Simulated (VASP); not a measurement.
# IrS2 (Fm-3m) in VASP: single point with r2SCAN

Aim: the single point of IrS2 with r2SCAN.

Everything below comes from runs of VASP 6.6.1. Logs are shortened: lines on timing, memory, paths and dates and some standing lists are left out, and cuts for length are marked.

## Step 1: The crystal as given

It takes space group Fm-3m (No. 225, cubic). The conventional cell has a = 5.932 Å, b = 5.932 Å, c = 5.932 Å, α = 90.00°, β = 90.00°, γ = 90.00°. Around Ir (site symmetry m-3m) lie 8 S at 2.57 Å. S (site symmetry -43m) is surrounded by 4 Ir at 2.57 Å.

The cell comes from a database or a generator and needn't be the stable form of this composition.

## Step 2: Single point, r2SCAN, collinear spin, typed start

POSCAR reads:

```
IrS2
1.0
    0.0000000000      2.9659919000      2.9659919000
    2.9659919000      0.0000000000      2.9659919000
    2.9659919000      2.9659919000      0.0000000000
Ir S
1 2
Direct
    0.0000000000      0.0000000000      0.0000000000
    0.2500000000      0.2500000000      0.2500000000
    0.7500000000      0.7500000000      0.7500000000
```

INCAR.step1 reads:

```
PREC = Accurate
ENCUT = 520
ISMEAR = 0
SIGMA = 0.05
LREAL = False
LASPH = True
NELM = 150
ISPIN = 2
MAGMOM = 5 0 0
LMAXMIX = 4
NBANDS = 22
GGA = PE
ALGO = Normal
EDIFF = 1E-4
LWAVE = True
LCHARG = False
```

INCAR.step2 reads:

```
PREC = Accurate
ENCUT = 520
EDIFF = 1E-6
ISMEAR = 0
SIGMA = 0.05
LREAL = False
LASPH = True
NELM = 150
ALGO = Normal
ISIF = 2
LWAVE = False
LCHARG = True
ISPIN = 2
MAGMOM = 5 0 0
LORBIT = 11
LMAXMIX = 4
METAGGA = R2SCAN
LMIXTAU = True
LELF = True
LVHAR = True
NBANDS = 22
ISTART = 1
```

KPOINTS reads:

```
regular mesh
0
Gamma
  6 6 6
```

Potentials or basis: VASP PAW PBE potentials, release 64 (Ir, S).

Command:

```console
$ cat potpaw_PBE.64/Ir/POTCAR potpaw_PBE.64/S/POTCAR > POTCAR
$ cp INCAR.step1 INCAR
$ mpirun -np 1 vasp_std > vasp.out
$ cp INCAR.step2 INCAR
$ mpirun -np 1 vasp_std > vasp.out
```

OUTCAR:

```text
PREC = Accurate
   ENCUT = 520
   EDIFF = 1E-6
   ISMEAR = 0
   LREAL = False
   LASPH = True
   NELM = 150
   ISIF = 2
   ISPIN = 2
   LORBIT = 11
   METAGGA = R2SCAN
   ISTART = 1

 ion  position               nearest neighbor table
   1  0.000  0.000  0.000-   3 2.57   3 2.57   3 2.57   2 2.57   2 2.57   2 2.57   3 2.57   2 2.57

   2  0.250  0.250  0.250-   1 2.57   1 2.57   1 2.57   1 2.57
   3  0.750  0.750  0.750-   1 2.57   1 2.57   1 2.57   1 2.57

  LATTYP: Found a face centered cubic cell.
 ALAT       =     5.9319838000

  Lattice vectors:

 A1 = (   0.0000000000,   2.9659919000,   2.9659919000)
 A2 = (   2.9659919000,   0.0000000000,   2.9659919000)
 A3 = (   2.9659919000,   2.9659919000,   0.0000000000)

Analysis of symmetry for initial positions (statically):
=====================================================================
 Subroutine PRICEL returns:
 Original cell was already a primitive cell.

 Routine SETGRP: Setting up the symmetry group for a
 face centered cubic supercell.

 Subroutine GETGRP returns: Found 48 space group operations
 (whereof 48 operations were pure point group operations)
 out of a pool of 48 trial point group operations.

The static configuration has the point symmetry O_h .

Analysis of symmetry for dynamics (positions and initial velocities):
=====================================================================
 Subroutine PRICEL returns:
 Original cell was already a primitive cell.

 Routine SETGRP: Setting up the symmetry group for a
 face centered cubic supercell.

 Subroutine GETGRP returns: Found 48 space group operations
 (whereof 48 operations were pure point group operations)
 out of a pool of 48 trial point group operations.

The dynamic configuration has the point symmetry O_h .

Analysis of structural, dynamic, and magnetic symmetry:
=====================================================================
 Subroutine PRICEL returns:
 Original cell was already a primitive cell.

 Routine SETGRP: Setting up the symmetry group for a
 face centered cubic supercell.

 Subroutine GETGRP returns: Found 48 space group operations
 (whereof 48 operations were pure point group operations)
 out of a pool of 48 trial point group operations.

The overall configuration has the point symmetry O_h .

 Subroutine INISYM returns: Found 48 space group operations
 (whereof 48 operations are pure point group operations),
 and found     1 'primitive' translations

----------------------------------------------------------------------------------------

                                     Primitive cell

  volume of cell :      52.1843

  direct lattice vectors                    reciprocal lattice vectors
     0.000000000  2.965991900  2.965991900    -0.168577669  0.168577669  0.168577669
     2.965991900  0.000000000  2.965991900     0.168577669 -0.168577669  0.168577669
     2.965991900  2.965991900  0.000000000     0.168577669  0.168577669 -0.168577669

  length of vectors
     4.194545971  4.194545971  4.194545971     0.291985087  0.291985087  0.291985087

  position of ions in fractional coordinates (direct lattice)
     0.000000000  0.000000000  0.000000000
     0.250000000  0.250000000  0.250000000
     0.750000000  0.750000000  0.750000000

  ion indices of the primitive-cell ions
   primitive index   ion index
                 1           1
                 2           2
                 3           3

----------------------------------------------------------------------------------------

 KPOINTS: regular mesh

Automatic generation of k-mesh.
 Grid dimensions read from file:
 generate k-points for:    6    6    6

 Generating k-lattice:

  Cartesian coordinates                     Fractional coordinates (reciprocal lattice)
    -0.028096278  0.028096278  0.028096278     0.166666667  0.000000000  0.000000000
     0.028096278 -0.028096278  0.028096278     0.000000000  0.166666667  0.000000000
     0.028096278  0.028096278 -0.028096278     0.000000000  0.000000000  0.166666667

  Length of vectors
     0.048664181  0.048664181  0.048664181

  Shift w.r.t. Gamma in fractional coordinates (k-lattice)
     0.000000000  0.000000000  0.000000000

 Subroutine IBZKPT returns following result:
 ===========================================

 Found     16 irreducible k-points:

 Following reciprocal coordinates:
            Coordinates               Weight
  0.000000  0.000000  0.000000      1.000000
  0.166667  0.000000  0.000000      8.000000
  0.333333  0.000000  0.000000      8.000000
  0.500000  0.000000  0.000000      4.000000
  0.166667  0.166667  0.000000      6.000000
  0.333333  0.166667  0.000000     24.000000
[... 8 lines left out ...]
 -0.333333  0.333333  0.166667     24.000000
 -0.333333  0.500000  0.166667     12.000000
   k-points           NKPTS =     16   k-points in BZ     NKDIM =     16   number of bands    NBANDS=     22
   number of dos      NEDOS =    301   number of ions     NIONS =      3
   total plane-waves  NPLWV =  32768
   dimension x,y,z NGX =    32 NGY =   32 NGZ =   32
   dimension x,y,z NGXF=    64 NGYF=   64 NGZF=   64
   ions per type =               1   2
   NGX,Y,Z   is equivalent  to a cutoff of  12.68, 12.68, 12.68 a.u.
   NGXF,Y,Z  is equivalent  to a cutoff of  25.37, 25.37, 25.37 a.u.
 SYSTEM =  unknown system
   PREC   = accura    normal or accurate (medium, high low for compatibility)
   ISTART =      1    job   : 0-new  1-cont  2-samecut
   ICHARG =      0    charge: 1-file 2-atom 10-const
   ISPIN  =      2    spin polarized calculation?
   LNONCOLLINEAR =      F non collinear calculations
   LSORBIT =      F    spin-orbit coupling
   LASPH  =      T    aspherical Exc in radial PAW
   ENCUT  =  520.0 eV  38.22 Ry    6.18 a.u.   7.80  7.80  7.80*2*pi/ulx,y,z
   NELM   =    150;   NELMIN=  2; NELMDL=  0     # of ELM steps
   EDIFF  = 0.1E-05   stopping-criterion for ELM
   LREAL  =      F    real-space projection
   EDIFFG = 0.1E-04   stopping-criterion for IOM
   NSW    =      0    number of steps for IOM
   IBRION =     -1    ionic relax: 0-MD 1-quasi-New 2-CG
   NFREE  =      0    steps in history (QN), initial steepest desc. (CG)
   ISIF   =      2    stress and relaxation
   ISYM   =      2    0-nonsym 1-usesym 2-fastsym
   POTIM  = 0.5000    time-step for ionic-motion
   TEBEG  =    0.0;   TEEND  =   0.0 temperature during run
   PSTRESS=    0.0 pullay stress
   NELECT =      21.0000    total number of electrons
   NUPDOWN=      -1.0000    fix difference up-down
   EMIN   =  10.00;   EMAX   =-10.00  energy-range for DOS
   EFERMI =   0.00;   METHOD = LEGACY
   ISMEAR =     0;   SIGMA  =   0.05  broadening in eV -4-tet -1-fermi 0-gaus
   EFERMI_NEDOS =   21; number of points for ismear=-14 and -15
   IALGO  =     38    algorithm
   IMIX   =      4    mixing-type and parameters
     AMIX     =   0.40;   BMIX     =  1.00
     AMIX_MAG =   1.60;   BMIX_MAG =  1.00
  volume/ion in A,a.u.               =      17.39       117.39
  Fermi-wavevector in a.u.,A,eV,Ry     =   1.208652  2.284021 19.875933  1.460840
  Thomas-Fermi vector in A             =   2.344253
   LORBIT       =     11    0 simple, 1 ext, 2 COOP (PROOUT), +10 PAW based schemes
   METAGGA = R2SCAN    functional components
   LHFCALC =     F    Hartree Fock is set to
   AEXX    =    0.0000 exact exchange contribution
   IVDW    =     0    specifies the selected vdW correction
   LEPSILON=     F    determine dielectric tensor
   LRPA    =     F    only Hartree local field effects (RPA)
 spin polarized calculation
 Gauss-broadening in eV      SIGMA  =   0.05
  energy-cutoff  :      520.00
  volume of cell :       52.18
 maximum number of plane-waves:      1420
   NGX = 15   NGY = 15   NGZ = 15

 number of electron      20.9999998 magnetization       0.0000005

 number of electron      20.9999998 magnetization      -0.0000000

 Free energy of the ion-electron system (eV)
  ---------------------------------------------------
  ext. energy  EPLUGINS =         0.00000000
  ---------------------------------------------------
  free energy    TOTEN  =       -68.17090471 eV

  energy without entropy =      -68.17090378  energy(sigma->0) =      -68.17090425

 E-fermi :   7.2966     XC(G=0): -11.8374

 val. band max:        7.1544075189   @ k =  -0.3333   0.5000   0.1667
 cond. band min:       7.4267100529   @ k =   0.5000   0.5000   0.0000
 fundamental gap:      0.2723025340
 Fermi energy:         7.2965593848

 spin component 1

 k-point     1 :       0.0000    0.0000    0.0000
  band No.  band energies     occupation
      1      -9.6149      1.00000
      2      -4.8576      1.00000
      3       0.0176      1.00000
      4       0.0176      1.00000
      5       0.0176      1.00000
      6       3.9926      1.00000
[... 14 lines left out ...]
     21      25.2152      0.00000
     22      25.2152      0.00000
[... 351 lines left out ...]
 k-point    16 :      -0.3333    0.5000    0.1667
  band No.  band energies     occupation
      1      -7.4620      1.00000
      2      -7.0215      1.00000
      3      -1.1284      1.00000
      4       0.2666      1.00000
      5       1.7161      1.00000
      6       2.6018      1.00000
[... 14 lines left out ...]
     21      20.7701      0.00000
     22      21.3630      0.00000
 Fermi energy:         7.2965593848

 spin component 2

 k-point     1 :       0.0000    0.0000    0.0000
  band No.  band energies     occupation
      1      -9.6149      1.00000
      2      -4.8576      1.00000
      3       0.0176      1.00000
      4       0.0176      1.00000
      5       0.0176      1.00000
      6       3.9926      1.00000
[... 14 lines left out ...]
     21      25.2152      0.00000
     22      25.2152      0.00000
[... 352 lines left out ...]
  band No.  band energies     occupation
      1      -7.4620      1.00000
      2      -7.0215      1.00000
      3      -1.1284      1.00000
      4       0.2666      1.00000
      5       1.7161      1.00000
      6       2.6018      1.00000
[... 14 lines left out ...]
     21      20.7701      0.00000
     22      21.3630      0.00000

------------------------ aborting loop because EDIFF is reached ----------------------------------------

  FORCE on cell =-STRESS in cart. coord.  units (eV):
  Direction    XX          YY          ZZ          XY          YZ          ZX
  --------------------------------------------------------------------------------------
  -------------------------------------------------------------------------------------
  Total       -2.6653826     -2.6653826     -2.6653826     -0.0000000     -0.0000000      0.0000000
  in kB      -81.8333382    -81.8333382    -81.8333382     -0.0000000     -0.0000000      0.0000000
  external PRESSURE =     -81.8333382 kB  Pullay stress =       0.0000000 kB

 VOLUME and BASIS-vectors are now :
 -----------------------------------------------------------------------------
  energy-cutoff  :      520.00
  volume of cell :       52.18
      direct lattice vectors                 reciprocal lattice vectors
     0.000000000  2.965991900  2.965991900    -0.168577669  0.168577669  0.168577669
     2.965991900  0.000000000  2.965991900     0.168577669 -0.168577669  0.168577669
     2.965991900  2.965991900  0.000000000     0.168577669  0.168577669 -0.168577669

 POSITION                                       TOTAL-FORCE (eV/Angst)
 -----------------------------------------------------------------------------------
      0.00000      0.00000      0.00000         0.000000     -0.000000     -0.000000
      1.48300      1.48300      1.48300        -0.000000     -0.000000      0.000000
      4.44899      4.44899      4.44899         0.000000      0.000000     -0.000000
 -----------------------------------------------------------------------------------
    total drift:                                0.000000     -0.000000      0.000000

  FREE ENERGIE OF THE ION-ELECTRON SYSTEM (eV)
  ---------------------------------------------------
  free  energy   TOTEN  =       -68.1709047139 eV

  energy  without entropy=      -68.1709037828  energy(sigma->0) =      -68.17090425

 total charge

# of ion       s       p       d       tot
------------------------------------------
    1        0.530   0.553   6.932   8.015
    2        1.402   2.176   0.000   3.578
    3        1.402   2.176   0.000   3.578
--------------------------------------------------
tot          3.334   4.906   6.932  15.171

 magnetization (x)

# of ion       s       p       d       tot
------------------------------------------
    1       -0.000  -0.000  -0.000  -0.000
    2       -0.000   0.000   0.000   0.000
    3       -0.000   0.000   0.000   0.000
--------------------------------------------------
tot         -0.000   0.000  -0.000  -0.000
```

Wall time 88 s (1 thread of Intel Xeon 6975P-C, shared host); peak memory 0.23 GiB.

What came out:

| Property | Result |
| --- | --- |
| Free energy | -68.1709 eV |
| Pressure | -8.2 GPa |
| Band gap on the k mesh | none (metal or under the smearing width) |
| Net moment | 0.00 μB per cell |
| Valence electrons inside the program's atomic spheres | Ir 8.02; S 3.58 |

Levels at points of the mesh, in eV from the Fermi level:
Spin up:
| k point | band 7 | band 8 | band 9 | band 10 | band 11 | band 12 | band 13 | band 14 |
| --- | --- | --- | --- | --- | --- | --- | --- | --- |
| (0.00, 0.00, 0.00) | -3.30 | -1.51 | -1.51 | -1.51 | 1.64 | 1.64 | 1.64 | 4.06 |
| (0.50, 0.00, 0.00) | -4.01 | -3.87 | -3.01 | -3.01 | -1.06 | 1.53 | 1.53 | 5.95 |
| (0.50, 0.50, 0.00) | -4.39 | -3.22 | -2.68 | -1.12 | 0.13 | 1.80 | 1.80 | 3.38 |
Spin down:
| k point | band 8 | band 9 | band 10 | band 11 | band 12 | band 13 |
| --- | --- | --- | --- | --- | --- | --- |
| (0.00, 0.00, 0.00) | -1.51 | -1.51 | -1.51 | 1.64 | 1.64 | 1.64 |
| (0.50, 0.00, 0.00) | -3.87 | -3.01 | -3.01 | -1.06 | 1.53 | 1.53 |
| (0.50, 0.50, 0.00) | -3.22 | -2.68 | -1.12 | 0.13 | 1.80 | 1.80 |

Caveat: the PAW data sets were made with another functional, which shifts forces and pressure a little.
